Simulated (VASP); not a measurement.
# From one sheet to two: GeSe monolayer, part 4 of 6

What are the lattice, gap and band positions of GeSe monolayer, and what does a second sheet change?

VASP 6.6.1, plane waves and PAW; the level of theory is named at each step.

So far, least gap on mesh and path (eV): step 4 (potential and states of the slab, optB86b-vdW) 1.09; step 7 (with spin-orbit coupling, optB86b-vdW, spin-orbit coupling) 1.05.

## (8) A rigid stacking

This step: optB86b-vdW; plane waves and PAW (Ge, Se) (VASP 6.6.1).

System of this step: bilayer of GeSe monolayer. The cell holds 8 atoms: 4 Ge and 4 Se. Its edges and angles: a = 4.198 Å, b = 3.978 Å, c = 25.363 Å, α = 90.0°, β = 90.0°, γ = 90.0°. upper sheet same orientation, shifted by (0.00, 0.00). Vacuum lies along c.

Two rigid sheets are set at a typed distance in several high-symmetry stackings, to find where to start. The upper sheet is shifted or turned in the plane and never flipped over.

INCAR

```
SYSTEM = GeSe
PREC = Normal
ENCUT = 350
EDIFF = 1E-05
NELM = 120
ISMEAR = 0
SIGMA = 0.03
LREAL = .FALSE.
ALGO = Fast
GGA = MK
AGGAC = 0
LUSE_VDW = .TRUE.
PARAM1 = 0.1234
PARAM2 = 1
LASPH = .TRUE.
NBANDS = 28
LORBIT = 11
LWAVE = .FALSE.
LCHARG = .FALSE.
KPAR = 4
IDIPOL = 3
LDIPOL = .TRUE.
DIPOL = 0.5 0.5 0.5
```

POSCAR

```
GeSe
1.0
    4.1980486521      0.0000000000      0.0000000000
    0.0000000000      3.9782767816      0.0000000000
    0.0000000000      0.0000000000     25.3634889384
Ge Se
4 4
Direct
    0.0966573700      0.0000000000      0.4347808300
    0.5966573700      0.5000000000      0.3392351000
    0.0966573700      0.0000000000      0.6607649000
    0.5966573700      0.5000000000      0.5652191700
    0.5233426300      0.5000000000      0.4388885300
    0.0233426300      0.0000000000      0.3351274000
    0.5233426300      0.5000000000      0.6648726000
    0.0233426300      0.0000000000      0.5611114700
```

KPOINTS

```
Automatic mesh
0
Gamma
7 8 1
0 0 0
```

PAW data sets: Ge and Se (PBE family, release 64).

Command:

```
> mpirun -np 4 vasp_std
```

The program printed:

```text
[banner, memory and clock lines left out]
running    4 mpi-ranks, on    1 nodes
 distrk:  each k-point on    1 cores,    4 groups
 distr:  one band on    1 cores,    1 groups

 POSCAR found type information on POSCAR GeSe
 POSCAR found :  2 types and       8 ions
 [... a notice as in an earlier step ...]

 [... a notice as in an earlier step ...]

 LDA part: xc-table for (Slater+PW92), standard interpolation
 POSCAR, INCAR and KPOINTS ok, starting setup
 FFT: planning ... GRIDC
 FFT: planning ... GRID_SOFT
 FFT: planning ... GRID
 WAVECAR not read
 entering main loop
       N       E                     dE             d eps       ncg     rms          rms(c)
DAV:   1     0.235005365773E+03    0.23501E+03   -0.11004E+04  1120   0.784E+02
DAV:   2     0.834223687007E+01   -0.22666E+03   -0.22040E+03  1596   0.163E+02
DAV:   3    -0.218275571323E+02   -0.30170E+02   -0.29838E+02  1304   0.652E+01
DAV:   4    -0.230387775565E+02   -0.12112E+01   -0.12063E+01  1652   0.140E+01
DAV:   5    -0.230599532918E+02   -0.21176E-01   -0.21148E-01  1460   0.187E+00    0.638E+00
RMM:   6    -0.226100861034E+02    0.44987E+00   -0.88178E-01  1146   0.289E+00    0.385E+00
RMM:   7    -0.226262377225E+02   -0.16152E-01   -0.70007E-01  1261   0.253E+00    0.110E+00
RMM:   8    -0.226025490955E+02    0.23689E-01   -0.11637E-01  1271   0.130E+00    0.189E-01
RMM:   9    -0.226008421142E+02    0.17070E-02   -0.12553E-02  1454   0.453E-01    0.875E-02
RMM:  10    -0.225995829437E+02    0.12592E-02   -0.48627E-03  1529   0.218E-01    0.427E-02
RMM:  11    -0.225987273517E+02    0.85559E-03   -0.12826E-03  1447   0.115E-01    0.302E-02
RMM:  12    -0.225982158826E+02    0.51147E-03   -0.52553E-04  1480   0.727E-02    0.884E-03
RMM:  13    -0.225980086503E+02    0.20723E-03   -0.14524E-04  1312   0.428E-02    0.747E-03
RMM:  14    -0.225978983357E+02    0.11031E-03   -0.18215E-04  1237   0.515E-02    0.321E-03
RMM:  15    -0.225979268377E+02   -0.28502E-04   -0.66293E-05  1183   0.219E-02    0.244E-03
RMM:  16    -0.225979189813E+02    0.78564E-05   -0.46686E-05  1095   0.149E-02
   1 F= -.22597919E+02 E0= -.22597919E+02  d E =-.957233E-19
```

The job ended after 1.9 min (4 MPI ranks of Intel Xeon Platinum 8375C at 2.90GHz (Ice Lake), shared host; peak memory 2.1 GiB).

OUTCAR, selected parts (step 8):

```text
   k-points           NKPTS =     20   k-points in BZ     NKDIM =     20   number of bands    NBANDS=     28

   ENCUT  =  350.0 eV  25.72 Ry    5.07 a.u.   6.40  6.07 38.69*2*pi/ulx,y,z

   NELECT =      40.0000    total number of electrons

 E-fermi :  -0.8986

 k-point     1 :       0.0000    0.0000    0.0000
  band No.  band energies     occupation
    ...
     16      -3.0475      2.00000
     17      -2.9759      2.00000
     18      -2.8517      2.00000
     19      -2.2040      2.00000
     20      -1.7017      2.00000
     21       0.4416      0.00000
     22       1.3713      0.00000
     23       1.7504      0.00000
     24       1.9564      0.00000
     25       2.4887      0.00000
    ...

Total vdW correction in eV:      6.7860887

  Total       -0.5239071     -0.3124791      2.1143421      0.0000000      0.0000000      0.0000000
  in kB       -1.9815882     -1.1818983      7.9971341      0.0000000      0.0000000      0.0000000
  external PRESSURE =       1.6112159 kB  Pullay stress =       0.0000000 kB

 POSITION                                       TOTAL-FORCE (eV/Angst)
 -----------------------------------------------------------------------------------
      0.40577      0.00000     11.02756        -0.082735      0.000000      0.227002
      2.50480      1.98914      8.60419         0.075592      0.000000     -0.175008
      0.40577      0.00000     16.75930         0.075592      0.000000      0.175008
      2.50480      1.98914     14.33593        -0.082735      0.000000     -0.227002
      2.19702      1.98914     11.13174         0.072372      0.000000      0.171398
      0.09799      0.00000      8.50000        -0.065228      0.000000     -0.239507
      2.19702      1.98914     16.86349        -0.065228      0.000000      0.239507
      0.09799      0.00000     14.23174         0.072372      0.000000     -0.171398
 -----------------------------------------------------------------------------------
    total drift:                               -0.002873      0.000000      0.000003

  FREE ENERGIE OF THE ION-ELECTRON SYSTEM (eV)
  ---------------------------------------------------
  free  energy   TOTEN  =       -22.5979189813 eV

  energy  without entropy=      -22.5979189813  energy(sigma->0) =      -22.59791898

Total vdW correction in eV:      6.7860991

 vacuum level on the upper side and lower side of the slab         2.909         2.909

[... 4 parts as in an earlier step ...]

[... 12 further parts left out ...]
```

This step gave:

```yaml
electronic_cycles: 16
electrons: 40
free_energy_toten: -22.60 eV
fermi_energy: -0.8986 eV
gap_on_the_k_mesh: 1.043 eV
least_direct_gap_on_the_k_mesh: 1.043 eV
```

Force by atom:

| atom | x (eV/Å) | y (eV/Å) | z (eV/Å) | size |
| --- | --- | --- | --- | --- |
| Ge1 | -0.083 | 0.000 | 0.227 | 0.242 |
| Ge2 | 0.076 | 0.000 | -0.175 | 0.191 |
| Ge3 | 0.076 | 0.000 | 0.175 | 0.191 |
| Ge4 | -0.083 | 0.000 | -0.227 | 0.242 |
| Se5 | 0.072 | 0.000 | 0.171 | 0.186 |
| Se6 | -0.065 | 0.000 | -0.240 | 0.248 |
| Se7 | -0.065 | 0.000 | 0.240 | 0.248 |
| Se8 | 0.072 | 0.000 | -0.171 | 0.186 |

Energy at zero smearing: -22.59792 eV.

## (9) A rigid stacking

INCAR is that of step 8.

POSCAR

```
GeSe
1.0
    4.1980486521      0.0000000000      0.0000000000
    0.0000000000      3.9782767816      0.0000000000
    0.0000000000      0.0000000000     25.3634889384
Ge Se
4 4
Direct
    0.0966573700      0.0000000000      0.4347808300
    0.5966573700      0.5000000000      0.3392351000
    0.5966573700      0.0000000000      0.6607649000
    0.0966573700      0.5000000000      0.5652191700
    0.5233426300      0.5000000000      0.4388885300
    0.0233426300      0.0000000000      0.3351274000
    0.0233426300      0.5000000000      0.6648726000
    0.5233426300      0.0000000000      0.5611114700
```

KPOINTS is that of step 8.

Command:

```
> mpirun -np 4 vasp_std
```

The program printed:

```text
[... set-up lines as in an earlier step ...]
 entering main loop
       N       E                     dE             d eps       ncg     rms          rms(c)
DAV:   1     0.233630842329E+03    0.23363E+03   -0.11003E+04  1120   0.784E+02
DAV:   2     0.866870271162E+01   -0.22496E+03   -0.21779E+03  1580   0.163E+02
DAV:   3    -0.218362677439E+02   -0.30505E+02   -0.30187E+02  1312   0.655E+01
DAV:   4    -0.230227732807E+02   -0.11865E+01   -0.11803E+01  1644   0.138E+01
[...]
RMM:  19    -0.225640781463E+02   -0.23162E-04   -0.62746E-06   810   0.633E-03    0.541E-04
RMM:  20    -0.225640884052E+02   -0.10259E-04   -0.35079E-06   739   0.520E-03    0.168E-04
RMM:  21    -0.225640913697E+02   -0.29646E-05   -0.12769E-06   606   0.407E-03
   1 F= -.22564091E+02 E0= -.22564091E+02  d E =-.396967E-17
```

Run time: 2.3 min. Hardware: 4 MPI ranks; peak memory 2.1 GiB; 9 min of CPU time.

Parts of OUTCAR (step 9):

```text
  Total       -0.2605768      0.2457177      0.0540077      0.0000000      0.0000000      0.0000000
  in kB       -0.9855867      0.9293848      0.2042750      0.0000000      0.0000000      0.0000000
  external PRESSURE =       0.0493577 kB  Pullay stress =       0.0000000 kB

 POSITION                                       TOTAL-FORCE (eV/Angst)
 -----------------------------------------------------------------------------------
      0.40577      0.00000     11.02756        -0.012879      0.000000      0.163222
      2.50480      1.98914      8.60419        -0.015249      0.000000     -0.061629
      2.50480      0.00000     16.75930        -0.015249      0.000000      0.061629
      0.40577      1.98914     14.33593        -0.012879      0.000000     -0.163222
      2.19702      1.98914     11.13174         0.037376      0.000000     -0.043551
      0.09799      0.00000      8.50000        -0.009248      0.000000     -0.000190
      0.09799      1.98914     16.86349        -0.009248      0.000000      0.000190
      2.19702      0.00000     14.23174         0.037376      0.000000      0.043551
 -----------------------------------------------------------------------------------
    total drift:                               -0.002833      0.000000      0.000003

  FREE ENERGIE OF THE ION-ELECTRON SYSTEM (eV)
  ---------------------------------------------------
  free  energy   TOTEN  =       -22.5640913697 eV

  energy  without entropy=      -22.5640913697  energy(sigma->0) =      -22.56409137

[... 2 parts as in an earlier step ...]

[... 1 further part left out ...]
[key lines of the parts left out:]
E-fermi :  -0.8366
```

Energy at zero smearing: -22.56409 eV.

## (10) A rigid stacking

INCAR is that of step 9.

POSCAR

```
GeSe
1.0
    4.1980486521      0.0000000000      0.0000000000
    0.0000000000      3.9782767816      0.0000000000
    0.0000000000      0.0000000000     25.3634889384
Ge Se
4 4
Direct
    0.0966573700      0.0000000000      0.4347808300
    0.5966573700      0.5000000000      0.3392351000
    0.0966573700      0.5000000000      0.6607649000
    0.5966573700      0.0000000000      0.5652191700
    0.5233426300      0.5000000000      0.4388885300
    0.0233426300      0.0000000000      0.3351274000
    0.5233426300      0.0000000000      0.6648726000
    0.0233426300      0.5000000000      0.5611114700
```

KPOINTS is that of step 9.

Command:

```
> mpirun -np 4 vasp_std
```

The program printed:

```text
[... set-up lines as in an earlier step ...]
 entering main loop
       N       E                     dE             d eps       ncg     rms          rms(c)
DAV:   1     0.234022977174E+03    0.23402E+03   -0.11004E+04  1120   0.784E+02
DAV:   2     0.833973670970E+01   -0.22568E+03   -0.21849E+03  1596   0.163E+02
DAV:   3    -0.218029010356E+02   -0.30143E+02   -0.29754E+02  1280   0.653E+01
DAV:   4    -0.230444036012E+02   -0.12415E+01   -0.12355E+01  1648   0.141E+01
[...]
RMM:  18    -0.225892476248E+02   -0.41149E-04   -0.66340E-06   860   0.757E-03    0.416E-04
RMM:  19    -0.225892695471E+02   -0.21922E-04   -0.53422E-06   798   0.599E-03    0.345E-04
RMM:  20    -0.225892793947E+02   -0.98476E-05   -0.36153E-06   768   0.541E-03
   1 F= -.22589279E+02 E0= -.22589279E+02  d E =-.152433E-17
```

Elapsed: 2.3 min, on 4 MPI ranks; peak memory 2.1 GiB.

From OUTCAR (step 10):

```text
  Total        0.0461865     -0.1374138     -0.0315536      0.0000000      0.0000000      0.0000000
  in kB        0.1746924     -0.5197441     -0.1193459      0.0000000      0.0000000      0.0000000
  external PRESSURE =      -0.1547992 kB  Pullay stress =       0.0000000 kB

 POSITION                                       TOTAL-FORCE (eV/Angst)
 -----------------------------------------------------------------------------------
      0.40577      0.00000     11.02756        -0.017848      0.000000      0.183888
      2.50480      1.98914      8.60419         0.004227      0.000000     -0.051640
      0.40577      1.98914     16.75930         0.004227      0.000000      0.051640
      2.50480      0.00000     14.33593        -0.017848      0.000000     -0.183888
      2.19702      1.98914     11.13174         0.017864      0.000000     -0.009562
      0.09799      0.00000      8.50000        -0.004242      0.000000     -0.020336
      2.19702      0.00000     16.86349        -0.004242      0.000000      0.020336
      0.09799      1.98914     14.23174         0.017864      0.000000      0.009562
 -----------------------------------------------------------------------------------
    total drift:                               -0.002761      0.000000      0.000003

  FREE ENERGIE OF THE ION-ELECTRON SYSTEM (eV)
  ---------------------------------------------------
  free  energy   TOTEN  =       -22.5892793947 eV

  energy  without entropy=      -22.5892793947  energy(sigma->0) =      -22.58927939

[... 2 parts as in an earlier step ...]

[... 1 further part left out ...]
[key lines of the parts left out:]
E-fermi :  -0.8534
```

Energy at zero smearing: -22.58928 eV.

## (11) A rigid stacking

INCAR is that of step 10.

POSCAR

```
GeSe
1.0
    4.1980486521      0.0000000000      0.0000000000
    0.0000000000      3.9782767816      0.0000000000
    0.0000000000      0.0000000000     25.3634889384
Ge Se
4 4
Direct
    0.0966573700      0.0000000000      0.4347808300
    0.5966573700      0.5000000000      0.3392351000
    0.5966573700      0.5000000000      0.6607649000
    0.0966573700      0.0000000000      0.5652191700
    0.5233426300      0.5000000000      0.4388885300
    0.0233426300      0.0000000000      0.3351274000
    0.0233426300      0.0000000000      0.6648726000
    0.5233426300      0.5000000000      0.5611114700
```

KPOINTS is that of step 10.

Command:

```
> mpirun -np 4 vasp_std
```

The program printed:

```text
[... set-up lines as in an earlier step ...]
 entering main loop
       N       E                     dE             d eps       ncg     rms          rms(c)
DAV:   1     0.234784028540E+03    0.23478E+03   -0.11016E+04  1120   0.784E+02
DAV:   2     0.855997759135E+01   -0.22622E+03   -0.21994E+03  1616   0.163E+02
DAV:   3    -0.215954985900E+02   -0.30155E+02   -0.29797E+02  1304   0.653E+01
DAV:   4    -0.227794985808E+02   -0.11840E+01   -0.11786E+01  1636   0.139E+01
[...]
RMM:  14    -0.223404589545E+02    0.52337E-04   -0.14289E-04  1224   0.524E-02    0.319E-03
RMM:  15    -0.223404853890E+02   -0.26434E-04   -0.76250E-05  1211   0.236E-02    0.201E-03
RMM:  16    -0.223404882907E+02   -0.29017E-05   -0.72685E-05  1214   0.188E-02
   1 F= -.22340488E+02 E0= -.22340488E+02  d E =-.319653E-16
```

Wall time 1.9 min (4 MPI ranks); peak memory 2.1 GiB; 7.1 min of CPU time.

From OUTCAR (step 11):

```text
  Total       -0.1379863      0.0980601      2.1574000      0.0000000      0.0000000      0.0000000
  in kB       -0.5219095      0.3708954      8.1599932      0.0000000      0.0000000      0.0000000
  external PRESSURE =       2.6696597 kB  Pullay stress =       0.0000000 kB

 POSITION                                       TOTAL-FORCE (eV/Angst)
 -----------------------------------------------------------------------------------
      0.40577      0.00000     11.02756        -0.058573      0.000000      0.006187
      2.50480      1.98914      8.60419        -0.068820     -0.000000     -0.101100
      2.50480      1.98914     16.75930        -0.068820     -0.000000      0.101100
      0.40577      0.00000     14.33593        -0.058573      0.000000     -0.006187
      2.19702      1.98914     11.13174         0.091100     -0.000000     -0.516429
      0.09799      0.00000      8.50000         0.036293     -0.000000      0.025265
      0.09799      0.00000     16.86349         0.036293     -0.000000     -0.025265
      2.19702      1.98914     14.23174         0.091100     -0.000000      0.516429
 -----------------------------------------------------------------------------------
    total drift:                               -0.002674     -0.000000      0.000003

  FREE ENERGIE OF THE ION-ELECTRON SYSTEM (eV)
  ---------------------------------------------------
  free  energy   TOTEN  =       -22.3404882907 eV

  energy  without entropy=      -22.3404882907  energy(sigma->0) =      -22.34048829

[... 2 parts as in an earlier step ...]

[... 1 further part left out ...]
[key lines of the parts left out:]
E-fermi :  -0.7281
```

Energy at zero smearing: -22.34049 eV.

## (12) A rigid stacking

INCAR is that of step 11.

POSCAR

```
GeSe
1.0
    4.1980486521      0.0000000000      0.0000000000
    0.0000000000      3.9782767816      0.0000000000
    0.0000000000      0.0000000000     25.3634889384
Ge Se
4 4
Direct
    0.0966573700      0.0000000000      0.4347808300
    0.5966573700      0.5000000000      0.3392351000
    0.9033426300      0.0000000000      0.6607649000
    0.4033426300      0.5000000000      0.5652191700
    0.5233426300      0.5000000000      0.4388885300
    0.0233426300      0.0000000000      0.3351274000
    0.4766573700      0.5000000000      0.6648726000
    0.9766573700      0.0000000000      0.5611114700
```

KPOINTS is that of step 11.

Command:

```
> mpirun -np 4 vasp_std
```

The program printed:

```text
[... set-up lines as in an earlier step ...]
 entering main loop
       N       E                     dE             d eps       ncg     rms          rms(c)
DAV:   1     0.234787043739E+03    0.23479E+03   -0.11007E+04  1120   0.784E+02
DAV:   2     0.842125118692E+01   -0.22637E+03   -0.22080E+03  1596   0.163E+02
DAV:   3    -0.218526621442E+02   -0.30274E+02   -0.29915E+02  1312   0.652E+01
DAV:   4    -0.229996151153E+02   -0.11470E+01   -0.11413E+01  1632   0.138E+01
[...]
RMM:  14    -0.225502673523E+02    0.73062E-04   -0.17886E-04  1230   0.508E-02    0.278E-03
RMM:  15    -0.225502896456E+02   -0.22293E-04   -0.82830E-05  1207   0.226E-02    0.235E-03
RMM:  16    -0.225502956361E+02   -0.59905E-05   -0.28732E-05  1032   0.116E-02
   1 F= -.22550296E+02 E0= -.22550296E+02  d E =-.774844E-16
```

Elapsed: 83 s, on 4 MPI ranks; peak memory 2 GiB.

From OUTCAR (step 12):

```text
  Total       -0.5175090     -0.1507643      2.1007535      0.0000000      0.0000000      0.0726562
  in kB       -1.9573886     -0.5702401      7.9457375      0.0000000      0.0000000      0.2748094
  external PRESSURE =       1.8060363 kB  Pullay stress =       0.0000000 kB

 POSITION                                       TOTAL-FORCE (eV/Angst)
 -----------------------------------------------------------------------------------
      0.40577      0.00000     11.02756        -0.138258      0.000000      0.141525
      2.50480      1.98914      8.60419         0.011848      0.000000     -0.159780
      3.79228      0.00000     16.75930        -0.011848      0.000000      0.159780
      1.69325      1.98914     14.33593         0.138258      0.000000     -0.141525
      2.19702      1.98914     11.13174         0.129248      0.000000      0.140970
      0.09799      0.00000      8.50000        -0.014647      0.000000     -0.208244
      2.00103      1.98914     16.86349         0.014647      0.000000      0.208244
      4.10006      0.00000     14.23174        -0.129248      0.000000     -0.140970
 -----------------------------------------------------------------------------------
    total drift:                               -0.000000     -0.000000      0.000000

  FREE ENERGIE OF THE ION-ELECTRON SYSTEM (eV)
  ---------------------------------------------------
  free  energy   TOTEN  =       -22.5502956361 eV

  energy  without entropy=      -22.5502956361  energy(sigma->0) =      -22.55029564

[... 2 parts as in an earlier step ...]

[... 1 further part left out ...]
[key lines of the parts left out:]
E-fermi :  -0.8405
```

Energy at zero smearing: -22.55030 eV.

(Part 4 of 6 ends here.)

[Lines on the potential files, build, host, timing and source positions are cut from VASP's logs without a mark.]

[Logs are printed without paths, hosts, clocks, repeated set-up lines and the standing remarks that a program may print on its own settings, such as how far it seeks lower states.]

[Hosts, paths, dates, database ids (printed as entryN), source tags and the programs' standing remarks are cut or masked in the printed files.]

[Runs that stopped without an error message from VASP are left out.]

[In band tables of VASP the shares of atoms and orbitals are scaled to a sum of 1 inside the atoms' spheres.]
